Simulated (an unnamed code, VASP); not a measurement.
# Cross-check of IrPt3 between VASP and the unnamed code, part 2 of 2

Aim: how closely do two programs agree when they are given the same cell, functional and k mesh? The cell is taken from a series of runs on this material, whose earlier steps may have relaxed, scaled, displaced or heated it; both programs get it as it stands.

VASP 6.6.1 and the unnamed code.

So far: The structure; VASP: relaxation of cell and atoms, PBEsol.

### 3. The unnamed code: relaxation of cell and atoms, PBEsol

Level of this step: the unnamed code beside VASP: Kohn-Sham DFT, plane waves, PBEsol (unnamed code).

The unnamed code runs on its PAW soft_1 files.

The same cell, functional, mesh and smearing now go to the unnamed code.

Contents of input.yaml:

```yaml
crystal:
  lattice:
    - [0.0, 3.9, 3.9]
    - [3.9, 0.0, 3.9]
    - [3.9, 3.9, 0.0]
  atoms:
    - { symbol: Pt, position: [0.0, 0.5, 0.0] }
    - { symbol: Pt, position: [1.0, 0.5, 0.5] }
    - { symbol: Pt, position: [0.5, 0.0, 0.0] }
    - { symbol: Pt, position: [0.5, 1.0, 0.5] }
    - { symbol: Pt, position: [0.5, 0.5, 0.0] }
    - { symbol: Pt, position: [0.5, 0.5, 0.5] }
    - { symbol: Ir, position: [0.0, 0.0, 0.0] }
    - { symbol: Ir, position: [1.0, 1.0, 0.5] }
kpoints:
  mp_grid: { grid: [8, 8, 8] }
scf:
  occupations: { method: fermi_dirac, width: 0.05 }
hamiltonian:
  xc: pbesol
  pseudopotentials: { kind: paw, paw: { folder: soft_1 }, xc_functional: pbe }
basis:
  ecutwfc: 600
output:
  forces: true
  stress: true
  write_density: true
  write_potential: true
  elf: true
  volumetric_format: npy
relax:
  f_tol: 0.005
  max_steps: 70
  cell: { stress_tol: 0.02, p_target: 0 }
```

Run with:

```
> dft run input.yaml --threads 4 --pin off --max-ram 10240MiB --backend cpu --events-out ev --progress --plain --runs-dir out
```

Numbers of over 12 decimals in the logs are rounded to 6 here.

Output:

```text
Engine: dft, aarch64-unknown-linux-gnu
Pseudopotentials: kind: paw
Pseudopotential: Pt, paw, valence charge 18, recommended cutoff 420 eV (normal), soft_1/Pt.paw
Pseudopotential: Ir, paw, valence charge 17, recommended cutoff 420 eV (normal), soft_1/Ir.paw
Functional definition: PBEsol
  exchange = pbesol_x
  correlation = pbesol_c
Crystal: 8 atoms, lattice volume = 118.638 Å³
Basis set: ecut = 600 eV, 3839 PW (Γ), exchange–correlation on 90×90×90 points (8 copies of the dense FFT grid, shifted against one another)
Bands: 86, of which v1, the nominal top of the filled ones, is band 71 counted from 1 (70 counted from 0)
Symmetry: 16 space group operations
Space group: Cmmm (ITA 65), of the structure as read, at distance tolerance 4.9e-5 Å
k-points: 95 of 512
Non-local potential: Pt, projectors of the file, l = 0: 3, l = 1: 2, l = 2: 2, l = 3: 1
Non-local potential: Ir, projectors of the file, l = 0: 3, l = 1: 2, l = 2: 2, l = 3: 1
PAW form: soft (Blöchl's): semilocal exchange-correlation on the pseudo side does not see the compensation charge
PAW frozen core: Pt, regenerated for the run's functional, and the local potential with it (the file was generated under x = pbe(κ = 0.804, μ = 0.219515), c = pbe(β = 0.066725))
PAW frozen core: Ir, regenerated for the run's functional, and the local potential with it (the file was generated under x = pbe(κ = 0.804, μ = 0.219515), c = pbe(β = 0.066725))
PAW one-centre angular grid: Pt, 590 points (default); XC on 64 Gauss nodes
PAW one-centre angular grid: Ir, 590 points (default); XC on 64 Gauss nodes
Initial density: superposition of atomic densities (chi_scale 0.1, normalization cell, long waves kept (reshape's long-wave potential 0.00 eV rms))
Initial wavefunctions: pseudopotential atomic-orbital guess
Functional: x = pbesol(κ = 0.804, μ = 0.123457), c = pbesol(β = 0.046)
SCF iter   1: F=—  HF=-97920.475646 eV  |F-HF|=—  |Δ(HF+E_count)|=         —  Δρ=1.53e-1  dr2=5.54e1  ethr=3.10e-3  ⟨swp⟩=5.6  Hψ=25460  notcnv=0  defer=84
preconditioner: auto → Kerker (q_TF=auto, 2.811 Å⁻¹)  [metal: Δε(μ)=0.002 eV  Ē_g=8.468 eV  σ=0.050 eV  W_gap=0.01  n_scr=58 (ndim 8)  ℏωp=30.1 eV  f_vac=0.000  D(μ)=13.20/eV (n_scr^D=168)]
SCF iter   2: F=—  HF=-97914.403735 eV  |F-HF|=—  |Δ(HF+E_count)|=    6.07e0  Δρ=7.19e-2  dr2=1.28e1  ethr=3.10e-3  ⟨swp⟩=2.0  Hψ=13342  notcnv=0  defer=421
SCF iter   3: F=—  HF=-97912.744938 eV  |F-HF|=—  |Δ(HF+E_count)|=    1.66e0  Δρ=1.64e-2  dr2=2.43e-1  ethr=3.10e-3  ⟨swp⟩=2.1  Hψ=12432  notcnv=0  defer=421
SCF iter   4: F=—  HF=-97912.714343 eV  |F-HF|=—  |Δ(HF+E_count)|=   3.06e-2  Δρ=7.71e-3  dr2=1.82e-1  ethr=1.71e-4  ⟨swp⟩=2.7  Hψ=14870  notcnv=0  defer=427
SCF iter   5: F=—  HF=-97912.699519 eV  |F-HF|=—  |Δ(HF+E_count)|=   1.48e-2  Δρ=2.78e-3  dr2=2.42e-2  ethr=1.28e-4  ⟨swp⟩=1.0  Hψ=7783  notcnv=0  defer=427
SCF iter   6: F=—  HF=-97912.696976 eV  |F-HF|=—  |Δ(HF+E_count)|=   2.54e-3  Δρ=5.35e-4  dr2=1.01e-3  ethr=1.70e-5  ⟨swp⟩=1.0  Hψ=7743  notcnv=0  defer=427
SCF iter   7: F=—  HF=-97912.696887 eV  |F-HF|=—  |Δ(HF+E_count)|=   8.90e-5  Δρ=5.83e-5  dr2=6.00e-6  ethr=7.12e-7  ⟨swp⟩=1.6  Hψ=7906  notcnv=0  defer=427
SCF iter   8: F=—  HF=-97912.697101 eV  |F-HF|=—  |Δ(HF+E_count)|=   2.15e-4  Δρ=1.78e-5  dr2=6.31e-7  ethr=4.23e-9  ⟨swp⟩=2.1  Hψ=11536  notcnv=0  defer=427
SCF iter   9: F=-97912.697101 eV  HF=-97912.697101 eV  |F-HF|=5.55e-8  |Δ(HF+E_count)|=   6.57e-8  Δρ=5.50e-6  dr2=6.42e-8  ethr=7.04e-11  ⟨swp⟩=7.1  Hψ=44385  notcnv=0
SCF 1 converged in 9 iterations: F = -97912.697101 eV  dr2 = 6.42e-8
  greatest PAW one-centre occupation: 1.000 electrons in one spin orbital (limit 2), on the Ir atom at site 7 (counted from 0), in its partial waves of l = 0
relax step   1: F+E_penalty+E_count = -97912.69710115 eV  Δ(F+E_penalty+E_count) = +0.000e0 eV  max|allowed force component| = 3.226e-28 eV/Å  Δτ_max = 0.0000 Å  P = -1.006 GPa  Ω = 118.638 Å³  (9 SCF iters, dr2 threshold 1.00e-7 eV, accepted)
Crystal: 8 atoms, lattice volume = 117.432 Å³
Initial density: handed on by an earlier stage of this run
Initial wavefunctions: those handed on with the density
iter 1 solved again at ethr=1.02e-5 eV; its pass at ethr=3.10e-3 eV (dr2=1.45e-2 eV) is discarded
[...]
preconditioner: auto → Kerker (q_TF=auto, 2.816 Å⁻¹)  [metal: Δε(μ)=0.001 eV  Ē_g=8.576 eV  σ=0.050 eV  W_gap=0.00  n_scr=58 (ndim 8)  ℏωp=30.3 eV  f_vac=0.000  D(μ)=13.72/eV (n_scr^D=180)]
[...]
SCF iter   4: F=—  HF=-97912.698756 eV  |F-HF|=—  |Δ(HF+E_count)|=  1.89e-10  Δρ=1.23e-7  dr2=1.55e-11  ethr=1.00e-12  ⟨swp⟩=1.0  Hψ=8170  notcnv=0
iter 5 did not close the SCF: its close was put off for the readings that it lacked (scf_convergence_deferred on its scf_iter line)
SCF iter   5: F=-97912.698756 eV  HF=-97912.698756 eV  |F-HF|=1.46e-11  |Δ(HF+E_count)|=    0.00e0  Δρ=3.76e-8  dr2=1.44e-12  ethr=1.00e-12  ⟨swp⟩=1.0  Hψ=8170  notcnv=0
iter 6 did not close the SCF: its close was put off for the readings that it lacked (scf_convergence_deferred on its scf_iter line)
SCF iter   6: F=-97912.698756 eV  HF=-97912.698756 eV  |F-HF|=1.46e-11  |Δ(HF+E_count)|=  1.46e-11  Δρ=8.76e-9  dr2=8.42e-14  ethr=1.00e-12  ⟨swp⟩=1.0  Hψ=8170  notcnv=0
iter 7 did not close the SCF: its close was put off for the readings that it lacked (scf_convergence_deferred on its scf_iter line)
SCF iter   7: F=-97912.698756 eV  HF=-97912.698756 eV  |F-HF|=4.37e-11  |Δ(HF+E_count)|=  1.46e-11  Δρ=3.70e-9  dr2=1.68e-14  ethr=1.00e-12  ⟨swp⟩=1.0  Hψ=8170  notcnv=0
iter 8 did not close the SCF: its close was put off for the readings that it lacked (scf_convergence_deferred on its scf_iter line)
SCF iter   8: F=-97912.698756 eV  HF=-97912.698756 eV  |F-HF|=2.91e-11  |Δ(HF+E_count)|=  2.91e-11  Δρ=9.44e-10  dr2=1.44e-15  ethr=1.00e-12  ⟨swp⟩=1.0  Hψ=8170  notcnv=0
SCF iter   9: F=-97912.698756 eV  HF=-97912.698756 eV  |F-HF|=0.00e0  |Δ(HF+E_count)|=  1.46e-11  Δρ=1.16e-10  dr2=2.28e-17  ethr=1.00e-12  ⟨swp⟩=1.8  Hψ=18224  notcnv=0
SCF 6 converged in 9 iterations: F = -97912.698756 eV  dr2 = 2.28e-17
relax step   6: F+E_penalty+E_count = -97912.69875609 eV  Δ(F+E_penalty+E_count) = +2.777e-5 eV  max|allowed force component| = 7.849e-29 eV/Å  Δτ_max = 0.0000 Å  P = +0.000 GPa  Ω = 118.250 Å³  stress off target by 4.80e-4 GPa  SCF on the basis re-selected at this cell (its energy is not comparable with the rows above)  (9 SCF iters)
basis re-selected at this cell: Δ(F+E_penalty+E_count) = +2.777e-5 eV, ΔP = +0.000 GPa vs the last step (what re-selecting the basis moved, of the pressure what is left beyond the Pulay correction that the steps carried, after the strain that the cell walked since its last selection, with what the two solves' SCF thresholds leave and, on support functions, any second-order correction that the steps lacked; it is no m [...]
SCF converged after 9 iterations
Free energy (F): -97912.698756 eV
Harris-Foulkes:  -97912.698756 eV  (|F-HF|=0.00e0)
Internal energy: -97912.586436 eV  (E = F + TS)
E sigma→0 (E₀):  -97912.642596 eV
Entropy (-TS):   -0.112320 eV (-14.040 meV/atom)
Fermi energy:    23.981042 eV
--- Per-component energies (eV) ---
  E_band       = -947.961914
  E_kinetic    = 4662.751856
  E_local      = -10712.698915  (includes V_loc(G=0)·N_el)
  E_nonlocal   = 1628.472849
  E_hartree    = 4049.829953
  E_xc         = -1845.510968
  E_vxc        = -2140.003057  (∫ρ·V_xc dr)
  E_paw        = -74335.186163  (= ΣΔE_a)
  E_vpaw       = -2486.146337  (= ΣTr[D̂ρ^β])
  E_aug_tail   = 0.001785  (compensation charges beyond the density's cutoff)
  E_ewald      = -21362.499715
  E_core_change = 2.252884  (= ΣΔE_core)
  E_smearing   = -0.112320  (= −TS)
  E_closure    = 0.000000  (closes the sum)
  Σ components = -97912.698756   (vs F -97912.698756, Δ=0.00e0)
--- Forces (eV/Å), atoms counted from 1 ---
  atom   1  Pt    -0.00000000     0.00000000     0.00000000
  atom   2  Pt     0.00000000     0.00000000     0.00000000
  atom   3  Pt    -0.00000000     0.00000000    -0.00000000
  atom   4  Pt    -0.00000000     0.00000000     0.00000000
  atom   5  Pt    -0.00000000     0.00000000    -0.00000000
  atom   6  Pt     0.00000000     0.00000000    -0.00000000
  atom   7  Ir     0.00000000     0.00000000    -0.00000000
  atom   8  Ir    -0.00000000     0.00000000     0.00000000
  max |Σ_I F_I| component: 1.80e-28 eV/Å
--- Stress (GPa, compression-positive) ---
        0.000383       0.000078      -0.000000
        0.000078       0.000383       0.000000
       -0.000000       0.000000      -0.000480
  P = ⅓ Tr σ = 0.0001 GPa (0.001 kbar)
--- Band table (eV; the first three rows and the last of 95) ---
  k-point 0: bands = [... 67 lower, 24.2537, 24.3253, 24.4356, 24.4959, 24.5733, 24.7099, 24.7317, 24.8823, ... 11 higher]
  k-point 1: bands = [... 67 lower, 24.0895, 24.1573, 24.2834, 24.4134, 24.6071, 24.6518, 24.8152, 25.0327, ... 11 higher]
  k-point 2: bands = [... 67 lower, 23.8796, 23.9831, 24.0641, 24.4188, 24.4949, 24.5675, 24.6613, 25.9950, ... 11 higher]
  k-point 94: bands = [... 67 lower, 22.2339, 22.5887, 22.7994, 22.9028, 23.6389, 24.3241, 24.9081, 25.7056, ... 11 higher]
--- Relaxed structure (5 steps of the walk, 4 accepted, 1 SCFs on fresh bases) ---
  F+E_penalty+E_count = -97912.69875609 eV   max|allowed force component| = 7.849e-29 eV/Å   (the final SCF, on the basis selected at the relaxed cell)
  cell:  # Å, volume = 118.2501 Å³
    - [0.00613024, 3.897107, 3.893033]
    - [3.897107, 0.00613024, 3.893033]
    - [3.903237, 3.903237, 0.0]
  atoms:
    - { symbol: Pt, position: [2.7755575615628914e-17, 0.5, 2.7755575615628914e-17] }
    - { symbol: Pt, position: [1.000000, 0.500000, 0.500000] }
    - { symbol: Pt, position: [0.5, 2.7755575615628914e-17, 2.7755575615628914e-17] }
    - { symbol: Pt, position: [0.500000, 1.000000, 0.500000] }
    - { symbol: Pt, position: [0.5, 0.5, 5.551115123125783e-17] }
    - { symbol: Pt, position: [0.5, 0.5, 0.5] }
    - { symbol: Ir, position: [0, 0, 0] }
    - { symbol: Ir, position: [1.0, 1.0, 0.500000] }
```

Together with any earlier pass of the relaxation (not shown), it took 2.3 min on 4 threads of Arm Neoverse V1, shared host.

The column dr2 measures how far the density is from self-consistency, as an energy; F and HF (Harris–Foulkes) agree once it is small.

### 4. Differences

Known differences besides the potentials themselves: the data sets hold 142 valence electrons in the unnamed code (on its PAW soft_1 files) and 78 in VASP; the cutoff is 600 eV in the unnamed code and 500 eV in VASP; the unnamed code makes its cores anew for this functional, VASP keeps those of its PBE data sets; the unnamed code adds a Pulay correction to the stress that steers its cell, VASP none. Total energies have different zeros and are not compared.

The two programs side by side:

| quantity | unnamed code | VASP | difference |
| --- | --- | --- | --- |
| volume (Å³) | 118.25 | 118.20 | +0.04 % |
| edge a after relaxation, in the typed setting (Å) | 5.508 | 5.508 | +0.01 % |
| edge c after relaxation, in the typed setting (Å) | 5.520 | 5.518 | +0.04 % |

### 5. Results

```yaml
difference_in_volume_relaxation_of_cell_and_atoms_pbesol: 0.044 %
```

**Reading.** The difference in volume is 0.044 % (relaxation of cell and atoms, PBEsol), within the 1.2 % picked in this series as the mark of a large difference, as far as the stopping tolerances let one tell. The data sets hold unlike numbers of valence electrons (142 in the unnamed code and 78 in VASP), so part of the differences may come from the potentials. Such differences can come from data sets, numerical settings and the points named under the comparisons, not from the functional's error against experiment.

[Lines on the potential files, build, host, timing and source positions are cut from VASP's logs without a mark.]

[Logs are printed without paths, hosts, clocks, repeated set-up lines and the standing remarks that a program may print on its own settings, such as how far it seeks lower states.]

[Hosts, paths, dates, database ids (printed as entryN), source tags and the programs' standing remarks are cut or masked in the printed files.]

[VASP runs that did not converge can be left out without a line of their own.]
